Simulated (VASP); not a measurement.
Input:

```
Sn
1.0
   -2.94014     2.94014     1.59930
    2.94014    -2.94014     1.59930
    2.94014     2.94014    -1.59930
Sn
2
Direct
  0.75373   0.25323   0.49974
  0.99627   0.99677   0.00026
```

Method: PBE GGA, VASP's PBE PAW potentials (set 64) (plane waves; VASP). Settings: 300 eV cut-off, 9×9×6 Γ-centred mesh, Gaussian smearing of 0.10 eV, potentials Sn_d.

At this cut-off the stress carries a Pulay error, which pulls relaxed volumes low.

Question: Give the stress tensor in GPa (positive for a compressed cell).

Answer: 
```
 0.91  -0.11   0.02
-0.11   0.55   0.07
 0.02   0.07   1.38
```
The pressure is its mean diagonal, 0.95 GPa.

The structure comes from a computed database's Sn entry; how it stands against other phases isn't given here. The cell was not relaxed at this level, atoms are displaced from their ideal sites.
